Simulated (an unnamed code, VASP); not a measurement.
## GaP (honeycomb GaP, 2 layers, AA' stacking): VASP beside the unnamed code

Wanted: the spread between two codes on one cell, functional and k mesh. Of the first pair: The structure shown is the start of the unnamed-code relaxation below; VASP solves that cell, so the two are compared at the walk's first step.

Main program and level: unnamed code; plane waves, with VASP 6.6.1 beside it; PBE with D3(BJ).

### Step 1. Starting point

The cell holds 4 atoms: 2 P and 2 Ga. Its edges and angles: a = 3.900 Å, b = 3.900 Å, c = 21.100 Å, α = 90.0°, β = 90.0°, γ = 120.0°. Vacuum lies along c.

### Step 2. The unnamed code: relaxation, PBE with D3(BJ)

The unnamed code runs on its default PAW (the set named soft_2) files.

The two programs are compared at the cell with which this relaxation starts, whose forces are those of its first step.

File input.yaml:

```yaml
crystal:
  lattice:
    - [3.9, 0.0, 0.0]
    - [-1.95, 3.3774990748, 0.0]
    - [0.0, 0.0, 21.1]
  atoms:
    - { symbol: P, position: [0.6666666667, 0.3333333333, 0.4028436019] }
    - { symbol: Ga, position: [0.3333333333, 0.6666666667, 0.4218009479] }
    - { symbol: P, position: [0.3333333333, 0.6666666667, 0.5781990521] }
    - { symbol: Ga, position: [0.6666666667, 0.3333333333, 0.5971563981] }
kpoints:
  mp_grid: { grid: [6, 6, 1] }
hamiltonian:
  xc: pbe
  dispersion: d3bj
scf:
  occupations: { method: fermi_dirac, width: 0.05 }
  convergence: { dr2_threshold: 1.0e-08 }
efield:
  axis: 3
  dipole_correction: true
  ramp_position: 0.97
  ramp_width: 0.04
relax:
  f_tol: 0.01
  cell: { fix: [c, alpha, beta] }
output:
  write_potential: true
  write_density: true
  volumetric_format: npy
```

Started as:

```bash
$ dft run input.yaml --threads 2 --pin off --max-ram 4096MiB --backend cpu --events-out ev --progress --plain --runs-dir out
```

Numbers of over 12 decimals in the logs are rounded to 6 here.

The program printed:

```text
Warning: relax.cell: scf.convergence.dr2_threshold = 1e-8 eV is looser than the 4e-10 eV advised for a relaxation that steers and ends on the stress (1e-10 eV for each atom of the cell: 4). What an SCF threshold leaves in a stress goes as its square root, and in the free energy as the threshold itself, and one threshold admits the most on a small cell: [figures from the program's tests cut] Set scf.convergence.dr2_threshold to 4e-10 eV or tighter. The threshold is an SCF's pass mark: one that does not reach it within its budget of iterations ends unconverged, or closes short of it on a stop that the run arms, and scf.convergence.dr2_threshold's page says what that costs each kind of run
Engine: dft, aarch64-unknown-linux-gnu
Pseudopotentials: kind: paw
Pseudopotential: P, paw, valence charge 5, recommended cutoff 420 eV (normal), P.paw
Pseudopotential: Ga, paw, valence charge 13, recommended cutoff 420 eV (normal), Ga.paw
Functional definition: PBE
  parameter kappa = 0.804
  parameter beta = 0.066725
  exchange = pbe_x(kappa = kappa, mu = beta*pi^2/3)
  correlation = pbe_c(beta = beta)
Crystal: 4 atoms, lattice volume = 277.934 Å³
Basis set: ecut = 420 eV, 5495 PW (Γ), exchange–correlation on 54×54×288 points (8 copies of the dense FFT grid, shifted against one another)
Bands: 22, of which v1, the nominal top of the filled ones, is band 18 counted from 1 (17 counted from 0)
Symmetry: 6 space group operations
Space group: P3m1 (ITA 156), of the structure as read, at distance tolerance 6.5e-5 Å
k-points: 7 of 36 (time reversal used)
Non-local potential: P, projectors of the file, l = 0: 2, l = 1: 2, l = 2: 2
Non-local potential: Ga, projectors of the file, l = 0: 2, l = 1: 2, l = 2: 3, l = 3: 1
PAW form: soft (Blöchl's): semilocal exchange-correlation on the pseudo side does not see the compensation charge
PAW one-centre angular grid: P, 110 points (default); XC on 64 Gauss nodes
PAW one-centre angular grid: Ga, 590 points (default); XC on 64 Gauss nodes
Initial density: superposition of atomic densities (neutral atoms: chi_scale 0, normalization atom), corrected by the library's trained network
Initial wavefunctions: pseudopotential atomic-orbital guess
Functional: x = pbe(κ = 0.804, μ = 0.219515), c = pbe(β = 0.066725)
SCF iter   1: F=—  HF=-9078.190924 eV  |F-HF|=—  |Δ(HF+E_count)|=         —  Δρ=2.06e-3  dr2=7.88e-2  ethr=1.77e-3  p=0.091 e·Å  D=5.95e-2 V/Å  ΔV_dip=-1.26 eV  dr2_dipole=2.89e-2  V_vac-E_F(+/−)=3.82/5.08 eV  ⟨swp⟩=8.6  Hψ=967  notcnv=0
efield: sawtooth ramp at fractional position 0.9700 (set: `efield.ramp_position`, or a place that a band, a saddle search or an elastic batch's reference lends), width 0.0400; the density the first Hamiltonian is built on has a dipole p = 0.091 e·Å; the dipole correction subtracts the counter field D = 5.95e-2 V/Å, which shifts the + side's vacuum level by -1.26 eV against the − side's; the planar-averaged density in the ramp window peaks in size at 3.3e-5 e/Å³
preconditioner: auto → Resta (q_TF=auto, 1.941 Å⁻¹)  ε∞=2.0  [insulator: Δε(μ)=1.153 eV  Ē_g=13.323 eV  σ=0.050 eV  W_gap=1.00  n_scr=30 (ndim 8)  ℏωp=13.4 eV  f_vac=0.621  D(μ)=0.00/eV (n_scr^D=0)  ε∞_Penn≈2.0  vacuum switching on, ρ_ref=1.3e-2 e/Å³]
SCF iter   2: F=—  HF=-9078.183534 eV  |F-HF|=—  |Δ(HF+E_count)|=   7.39e-3  Δρ=1.90e-3  dr2=7.30e-2  ethr=2.19e-4  p=0.176 e·Å  D=1.14e-1 V/Å  ΔV_dip=-2.41 eV  dr2_dipole=2.69e-2  V_vac-E_F(+/−)=3.33/5.75 eV  ⟨swp⟩=4.6  Hψ=356  notcnv=0
SCF iter   3: F=—  HF=-9078.172023 eV  |F-HF|=—  |Δ(HF+E_count)|=   1.15e-2  Δρ=7.23e-4  dr2=3.16e-3  ethr=2.03e-4  p=0.136 e·Å  D=8.85e-2 V/Å  ΔV_dip=-1.87 eV  dr2_dipole=3.29e-4  V_vac-E_F(+/−)=3.60/5.47 eV  ⟨swp⟩=2.9  Hψ=214  notcnv=0
SCF iter   4: F=—  HF=-9078.172282 eV  |F-HF|=—  |Δ(HF+E_count)|=   2.59e-4  Δρ=3.30e-4  dr2=4.25e-4  ethr=8.78e-6  p=0.146 e·Å  D=9.51e-2 V/Å  ΔV_dip=-2.01 eV  dr2_dipole=5.76e-5  V_vac-E_F(+/−)=3.55/5.56 eV  ⟨swp⟩=2.0  Hψ=307  notcnv=0
SCF iter   5: F=—  HF=-9078.172257 eV  |F-HF|=—  |Δ(HF+E_count)|=   2.44e-5  Δρ=1.25e-4  dr2=5.95e-5  ethr=1.18e-6  p=0.145 e·Å  D=9.47e-2 V/Å  ΔV_dip=-2.00 eV  dr2_dipole=6.58e-6  V_vac-E_F(+/−)=3.57/5.56 eV  ⟨swp⟩=2.0  Hψ=244  notcnv=0
SCF iter   6: F=—  HF=-9078.172304 eV  |F-HF|=—  |Δ(HF+E_count)|=   4.62e-5  Δρ=3.68e-5  dr2=3.99e-6  ethr=1.65e-7  p=0.145 e·Å  D=9.41e-2 V/Å  ΔV_dip=-1.99 eV  dr2_dipole=1.09e-7  V_vac-E_F(+/−)=3.57/5.56 eV  ⟨swp⟩=2.4  Hψ=271  notcnv=0
[...]
preconditioner: auto → Resta (q_TF=auto, 1.946 Å⁻¹)  ε∞=2.0  [insulator: Δε(μ)=0.484 eV  Ē_g=13.655 eV  σ=0.050 eV  W_gap=0.98  n_scr=30 (ndim 8)  ℏωp=13.5 eV  f_vac=0.665  D(μ)=0.02/eV (n_scr^D=0)  ε∞_Penn≈2.0  vacuum switching on, ρ_ref=1.4e-2 e/Å³]
SCF iter   2: F=—  HF=-9078.783842 eV  |F-HF|=—  |Δ(HF+E_count)|=   1.60e-4  Δρ=4.44e-4  dr2=4.13e-4  ethr=3.45e-6  p=-0.001 e·Å  D=-9.11e-4 V/Å  ΔV_dip=0.02 eV  dr2_dipole=6.19e-5  V_vac-E_F(+/−)=5.28/5.26 eV  ⟨swp⟩=3.0  Hψ=282  notcnv=0
[...]
Initial wavefunctions: pseudopotential atomic-orbital guess (no wavefunctions were taken with the density)
iter 1 solved again at ethr=9.27e-7 eV; its pass at ethr=3.10e-3 eV (dr2=3.34e-4 eV) is discarded
SCF iter   1: F=—  HF=-9078.783513 eV  |F-HF|=—  |Δ(HF+E_count)|=         —  Δρ=1.08e-5  dr2=9.16e-8  ethr=9.27e-7  p=-0.000 e·Å  D=-1.78e-5 V/Å  ΔV_dip=0.00 eV  dr2_dipole=2.76e-10  V_vac-E_F(+/−)=5.28/5.28 eV  ⟨swp⟩=3.3  Hψ=1349  notcnv=0
efield: sawtooth ramp at fractional position 0.9700 (set: `efield.ramp_position`, or a place that a band, a saddle search or an elastic batch's reference lends), width 0.0400; the density the first Hamiltonian is built on has a dipole p = -0.000 e·Å; the dipole correction subtracts the counter field D = -1.78e-5 V/Å, which shifts the + side's vacuum level by +0.00 eV against the − side's; the planar-averaged density in the ramp window peaks in size at 2.4e-6 e/Å³
eigensolver tolerance schedule: the retry pair's looser diagonalisation over-reported the residual by 3644.45 of it (diagonalisation noise at an unbounded share of the residual, at the tolerance the schedule requests for it); recorded, not acted on — ethr = c·dr2/N_el stays at c = 1.0e-1
preconditioner: auto → Resta (q_TF=auto, 1.946 Å⁻¹)  ε∞=2.0  [insulator: Δε(μ)=0.497 eV  Ē_g=13.651 eV  σ=0.050 eV  W_gap=0.99  n_scr=30 (ndim 8)  ℏωp=13.5 eV  f_vac=0.666  D(μ)=0.02/eV (n_scr^D=0)  ε∞_Penn≈2.0  vacuum switching on, ρ_ref=1.4e-2 e/Å³]
SCF iter   2: F=—  HF=-9078.783561 eV  |F-HF|=—  |Δ(HF+E_count)|=   4.77e-5  Δρ=8.31e-6  dr2=7.45e-8  ethr=2.54e-10  p=-0.000 e·Å  D=-2.27e-5 V/Å  ΔV_dip=0.00 eV  dr2_dipole=1.09e-9  V_vac-E_F(+/−)=5.28/5.28 eV  ⟨swp⟩=3.7  Hψ=428  notcnv=0
SCF iter   3: F=—  HF=-9078.783561 eV  |F-HF|=—  |Δ(HF+E_count)|=   4.33e-8  Δρ=1.69e-6  dr2=4.67e-8  ethr=2.07e-10  p=-0.000 e·Å  D=-4.79e-6 V/Å  ΔV_dip=0.00 eV  dr2_dipole=1.44e-8  V_vac-E_F(+/−)=5.28/5.28 eV  ⟨swp⟩=2.0  Hψ=274  notcnv=0
SCF iter   4: F=—  HF=-9078.783561 eV  |F-HF|=—  |Δ(HF+E_count)|=   1.01e-9  Δρ=1.47e-6  dr2=6.13e-8  ethr=1.30e-10  p=-0.000 e·Å  D=-3.35e-5 V/Å  ΔV_dip=0.00 eV  dr2_dipole=1.94e-8  V_vac-E_F(+/−)=5.28/5.28 eV  ⟨swp⟩=2.4  Hψ=274  notcnv=0
SCF iter   5: F=-9078.783561 eV  HF=-9078.783561 eV  |F-HF|=6.23e-9  |Δ(HF+E_count)|=   7.16e-9  Δρ=5.19e-7  dr2=5.06e-9  ethr=2.78e-11  p=-0.000 e·Å  D=-2.23e-5 V/Å  ΔV_dip=0.00 eV  dr2_dipole=1.53e-9  V_vac-E_F(+/−)=5.28/5.28 eV  ⟨swp⟩=12.3  Hψ=1395  notcnv=0
SCF 13 converged in 5 iterations: F = -9078.783561 eV  dr2 = 5.06e-9
relax step  13: F+E_penalty+E_count = -9078.78356064 eV  Δ(F+E_penalty+E_count) = +3.178e-4 eV  max|allowed force component| = 6.161e-3 eV/Å  Δτ_max = 0.0000 Å  P = +0.003 GPa  Ω = 273.680 Å³  fix = [c, alpha, beta]  reactions: c +0.011 GPa  stress off target by 7.00e-4 GPa on what of the cell is left free  SCF on the basis re-selected at this cell (its energy is not comparable with the rows above)  (5 SCF iters)
basis re-selected at this cell: Δ(F+E_penalty+E_count) = +3.178e-4 eV, ΔP = +0.000 GPa vs the last step (what re-selecting the basis moved, of the pressure what is left beyond the Pulay correction that the steps carried, after the strain that the cell walked since its last selection, with what the two solves' SCF thresholds leave and, on support functions, any second-order correction that the steps lacked; it is no m [...]
SCF converged after 5 iterations
Free energy (F): -9078.783561 eV
Harris-Foulkes:  -9078.783561 eV  (|F-HF|=6.23e-9)
Internal energy: -9078.783236 eV  (E = F + TS)
E sigma→0 (E₀):  -9078.783398 eV
Entropy (-TS):   -0.000325 eV (-0.081 meV/atom)
Fermi energy:    -1.597744 eV
Dipole field:    D = 0.000023 V/Å  (p = 0.000034 e·Å, saw-weighted, corrected)
Work function:   Φ+ = 5.2815 eV   Φ− = 5.2820 eV
Levels:          The Fermi level and band energies are counted from a zero that moves with the ramp; work functions are not
--- Per-component energies (eV) ---
  E_band       = -434.873670
  E_kinetic    = 370.193050
  E_local      = -23700.035876  (includes V_loc(G=0)·N_el)
  E_nonlocal   = 918.883005
  E_hartree    = 11525.990248
  E_xc         = -259.791563
  E_vxc        = -235.677796  (∫ρ·V_xc dr)
  E_paw        = -5118.012027  (= ΣΔE_a)
  E_vpaw       = -840.217953  (= ΣTr[D̂ρ^β])
  E_aug_tail   = -0.000212  (compensation charges beyond the density's cutoff)
  E_efield     = 0.000000  (sawtooth field / dipole correction)
  E_vefield    = -0.000173  (∫n·V_field dr)
  E_ewald      = 7184.866537
  E_disp       = -0.876398  (pairwise vdW)
  E_smearing   = -0.000325  (= −TS)
  E_closure    = -0.000000  (closes the sum)
  Σ components = -9078.783561   (vs F -9078.783561, Δ=0.00e0)
--- Forces (eV/Å), atoms counted from 1 ---
  atom   1  P      0.00000000     0.00000000    -0.00427589
  atom   2  Ga     0.00000000    -0.00000000    -0.00518118
  atom   3  P      0.00000000    -0.00000000     0.00328008
  atom   4  Ga     0.00000000     0.00000000     0.00615569
  max |Σ_I F_I| component: 2.13e-5 eV/Å
--- Stress (GPa, compression-positive) ---
       -0.000700       0.000000       0.000000
        0.000000      -0.000700       0.000000
        0.000000       0.000000       0.011277
  P = ⅓ Tr σ = 0.0033 GPa (0.033 kbar)
--- Band table (eV; the first three rows and the last of 7) ---
  k-point 0: bands = [... 14 lower, -2.8386, -2.5195, -1.8637, -1.8637, -1.3668, 0.6174, 2.0862, 2.3788]
  k-point 1: bands = [... 14 lower, -3.5949, -3.3636, -2.3980, -2.2612, 0.0260, 1.5168, 2.0925, 2.5000]
  k-point 2: bands = [... 14 lower, -4.7865, -4.1158, -2.8801, -2.3791, -0.3557, 0.7740, 1.7953, 2.4317]
  k-point 6: bands = [... 14 lower, -6.3170, -4.7783, -3.3699, -3.3696, 1.4778, 1.4781, 1.9213, 4.3880]
--- Relaxed structure (12 steps of the walk, 11 accepted, 1 SCFs on fresh bases) ---
  F+E_penalty+E_count = -9078.78356064 eV   max|allowed force component| = 6.161e-3 eV/Å   (the final SCF, on the basis selected at the relaxed cell)
  cell:  # Å, volume = 273.6804 Å³
    - [3.870038, 0, 0]
    - [-1.935019, 3.351552, 0]
    - [0, 0, 21.1]
  atoms:
    - { symbol: P, position: [0.666667, 0.333333, 0.419095] }
    - { symbol: Ga, position: [0.333333, 0.666667, 0.453291] }
    - { symbol: P, position: [0.333333, 0.666667, 0.580908] }
    - { symbol: Ga, position: [0.666667, 0.333333, 0.546705] }
```

Run time: 29 s. Hardware: 2 threads of Arm Neoverse V1, shared host; peak memory 0.44 GiB.

Reading the cycles: dr2 is the Hartree energy of the density residual (eV), the measure of convergence; HF is the Harris–Foulkes estimate of the energy, which meets the free energy F at convergence.

### Step 3. VASP: single point, PBE with D3(BJ), start cell, pair 1

The same cell, functional, mesh and smearing now go to VASP, with its own data sets.

Lines of VASP's logs that name or quote its potential files are left out.

File INCAR:

```
SYSTEM = GaP
PREC = Accurate
ENCUT = 400
EDIFF = 1E-06
NELM = 120
ISMEAR = -1
SIGMA = 0.05
LREAL = .FALSE.
ALGO = Normal
GGA = PE
IVDW = 12
NBANDS = 24
LORBIT = 11
LWAVE = .FALSE.
LCHARG = .FALSE.
ISIF = 2
LDIPOL = .TRUE.
IDIPOL = 3
DIPOL = 0.5 0.5 0.5
LVHAR = .TRUE.
LASPH = .TRUE.
GGA_COMPAT = .FALSE.
EFERMI = MIDGAP
NELMDL = -8
KPAR = 2
```

File POSCAR:

```
GaP
1.0
    3.9000000000      0.0000000000      0.0000000000
   -1.9500000000      3.3774990000      0.0000000000
    0.0000000000      0.0000000000     21.1000000000
P Ga
2 2
Direct
    0.6666666667      0.3333333333      0.4028436019
    0.3333333333      0.6666666667      0.5781990521
    0.3333333333      0.6666666667      0.4218009479
    0.6666666667      0.3333333333      0.5971563981
```

File KPOINTS:

```
Automatic mesh
0
Gamma
6 6 1
0 0 0
```

Potentials, in the order of the species: P and Ga_d (PBE family, release 64).

Started as:

```bash
$ mpirun -np 2 vasp_std
```

The program printed:

```text
[banner, memory and clock lines left out]
running    2 mpi-ranks, on    1 nodes
 distrk:  each k-point on    1 cores,    2 groups
 distr:  one band on    1 cores,    1 groups

 POSCAR found type information on POSCAR P Ga
 POSCAR found :  2 types and       4 ions
 LDA part: xc-table for (Slater+PW92), standard interpolation
 POSCAR, INCAR and KPOINTS ok, starting setup
 FFT: planning ... GRIDC
 FFT: planning ... GRID_SOFT
 FFT: planning ... GRID
 WAVECAR not read
 entering main loop
       N       E                     dE             d eps       ncg     rms          rms(c)
DAV:   1     0.195505577374E+03    0.19551E+03   -0.14319E+04   376   0.117E+03
DAV:   2     0.186022817555E+01   -0.19365E+03   -0.18970E+03   416   0.276E+02
DAV:   3    -0.167683034650E+02   -0.18629E+02   -0.18557E+02   424   0.917E+01
DAV:   4    -0.175442286163E+02   -0.77593E+00   -0.77558E+00   464   0.200E+01
DAV:   5    -0.175617107461E+02   -0.17482E-01   -0.17481E-01   496   0.291E+00
DAV:   6    -0.175621768160E+02   -0.46607E-03   -0.46607E-03   520   0.471E-01
DAV:   7    -0.175621851498E+02   -0.83337E-05   -0.83339E-05   504   0.578E-02
DAV:   8    -0.175621854621E+02   -0.31239E-06   -0.31223E-06   408   0.118E-02    0.607E+00
DAV:   9    -0.166309617574E+02    0.93122E+00   -0.21362E+00   496   0.216E+01    0.391E+00
DAV:  10    -0.165854124279E+02    0.45549E-01   -0.11838E+00   432   0.630E+00    0.167E+00
DAV:  11    -0.165715004299E+02    0.13912E-01   -0.22788E-01   392   0.531E+00    0.719E-01
DAV:  12    -0.165690349731E+02    0.24655E-02   -0.30361E-02   448   0.161E+00    0.225E-01
DAV:  13    -0.165693547226E+02   -0.31975E-03   -0.35501E-03   440   0.613E-01    0.109E-01
DAV:  14    -0.165690748991E+02    0.27982E-03   -0.97946E-04   448   0.163E-01    0.465E-02
[...]
DAV:  19    -0.165694701794E+02   -0.71150E-04   -0.52345E-06   304   0.866E-03    0.319E-03
DAV:  20    -0.165694959506E+02   -0.25771E-04   -0.20381E-06   312   0.817E-03    0.153E-03
DAV:  21    -0.165695194979E+02   -0.23547E-04   -0.34311E-06   312   0.442E-03    0.131E-03
DAV:  22    -0.165695299623E+02   -0.10464E-04   -0.30661E-07   320   0.415E-03    0.758E-04
DAV:  23    -0.165695481372E+02   -0.18175E-04   -0.11235E-06   304   0.261E-03    0.806E-04
DAV:  24    -0.165695497611E+02   -0.16239E-05   -0.23945E-08   304   0.102E-03    0.278E-04
DAV:  25    -0.165695540153E+02   -0.42542E-05   -0.24795E-07   256   0.111E-03    0.210E-04
DAV:  26    -0.165695546129E+02   -0.59761E-06   -0.21487E-08   272   0.829E-04
   1 F= -.17314433E+02 E0= -.17314408E+02  d E =-.484924E-04
```

Hardware: 2 MPI ranks of Intel Xeon Platinum 8259CL at 2.50GHz (Skylake/Cascade Lake), shared host.

OUTCAR, selected parts (step 3):

```text
ion  position               nearest neighbor table
   1  0.667  0.333  0.403-   3 2.29   3 2.29   3 2.29
   2  0.333  0.667  0.578-   4 2.29   4 2.29   4 2.29
   3  0.333  0.667  0.422-   1 2.29   1 2.29   1 2.29
   4  0.667  0.333  0.597-   2 2.29   2 2.29   2 2.29

  LATTYP: Found a hexagonal cell.
 ALAT       =     3.9000000000
 C/A-ratio  =     5.4102564103

 Subroutine GETGRP returns: Found  6 space group operations
 (whereof  6 operations were pure point group operations)

The static configuration has the point symmetry C_3v.

 Found      7 irreducible k-points:

   k-points           NKPTS =      7   k-points in BZ     NKDIM =      7   number of bands    NBANDS=     24

   dimension x,y,z NGX =    28 NGY =   28 NGZ =  140
   dimension x,y,z NGXF=    56 NGYF=   56 NGZF=  280

   ENCUT  =  400.0 eV  29.40 Ry    5.42 a.u.   6.36  6.36 34.41*2*pi/ulx,y,z

   NELECT =      36.0000    total number of electrons

 k-points in reciprocal lattice and weights: Automatic mesh
   0.00000000  0.00000000  0.00000000       0.028
   0.16666667  0.00000000  0.00000000       0.167
   0.33333333 -0.00000000  0.00000000       0.167
   0.50000000  0.00000000  0.00000000       0.083
   0.16666667  0.16666667  0.00000000       0.167
   0.33333333  0.16666667  0.00000000       0.333
   0.33333333  0.33333333  0.00000000       0.056

 dipolmoment           0.000000      0.000000     -0.143938 electrons x Angstroem

 average (electrostatic) potential at core
       1 -89.5338       2 -90.7430       3 -71.9267       4 -73.0665

 E-fermi :  -1.7565

 k-point     1 :       0.0000    0.0000    0.0000
  band No.  band energies     occupation
    ...
     14      -3.8272      2.00000
     15      -3.6005      2.00000
     16      -3.6005      2.00000
     17      -2.4238      2.00000
     18      -2.4238      2.00000
     19      -1.4034      0.00171
     20      -0.3994      0.00000
     21       0.7543      0.00000
     22       1.6935      0.00000
     23       1.6935      0.00000
    ...

 k-point     2 :       0.1667    0.0000    0.0000
  band No.  band energies     occupation
    ...
     14      -5.3073      2.00000
     15      -4.4329      2.00000
     16      -4.0657      2.00000
     17      -3.3688      2.00000
     18      -2.8900      2.00000
     19      -0.2885      0.00000
     20       0.4761      0.00000
     21       1.1580      0.00000
     22       1.9295      0.00000
     23       2.3773      0.00000
    ...

 k-point     3 :       0.3333   -0.0000    0.0000
  band No.  band energies     occupation
    ...
     14      -6.9494      2.00000
     15      -4.7567      2.00000
     16      -4.5813      2.00000
     17      -3.5823      2.00000
     18      -2.6965      2.00000
     19      -0.7298      0.00000
     20      -0.0685      0.00000
     21       0.6695      0.00000
     22       1.8627      0.00000
     23       2.7265      0.00000
    ...

 Edisp (eV)   -0.74488

  Total      -0.73651    -0.73651    -0.75236     0.00000    -0.00000    -0.00000
  in kB      -4.24565    -4.24565    -4.33706     0.00000    -0.00000    -0.00000
  external pressure =       -4.28 kB  Pullay stress =        0.00 kB

  energy-cutoff  :      400.00
  volume of cell :      277.93
      direct lattice vectors                 reciprocal lattice vectors
     3.900000000  0.000000000  0.000000000     0.256410256  0.148038534  0.000000000
    -1.950000000  3.377499000  0.000000000     0.000000000  0.296077068  0.000000000
     0.000000000  0.000000000 21.100000000     0.000000000  0.000000000  0.047393365

 POSITION                                       TOTAL-FORCE (eV/Angst)
 -----------------------------------------------------------------------------------
      1.95000      1.12583      8.50000         0.000000      0.000000     -0.029513
     -0.00000      2.25167     12.20000         0.000000      0.000000     -0.061620
     -0.00000      2.25167      8.90000        -0.000000      0.000000      0.213888
      1.95000      1.12583     12.60000        -0.000000      0.000000     -0.122755
 -----------------------------------------------------------------------------------
    total drift:                               -0.000001     -0.000001      0.002398

  FREE ENERGIE OF THE ION-ELECTRON SYSTEM (eV)
  ---------------------------------------------------
  free  energy   TOTEN  =       -17.3144326192 eV

  energy  without entropy=      -17.3143841268  energy(sigma->0) =      -17.31440837

 vacuum level on the upper side and lower side of the slab         1.820         3.797

 total charge
# of ion       s       p       d       tot
------------------------------------------
    1        1.027   1.503   0.000   2.531
    2        1.032   1.495   0.000   2.527
    3        0.897   0.781   9.999  11.678
    4        0.903   0.777   9.995  11.676
--------------------------------------------------
tot          3.860   4.557  19.994  28.411

[... 3 further parts left out ...]
```

(Part 1 of 2 ends here.)

[Lines on the potential files, build, host, timing and source positions are cut from VASP's logs without a mark.]

[Logs are printed without paths, hosts, clocks, repeated set-up lines and the standing remarks that a program may print on its own settings, such as how far it seeks lower states.]

[Hosts, paths, dates, database ids (printed as entryN), source tags and the programs' standing remarks are cut or masked in the printed files.]

[VASP runs that did not converge can be left out without a line of their own.]
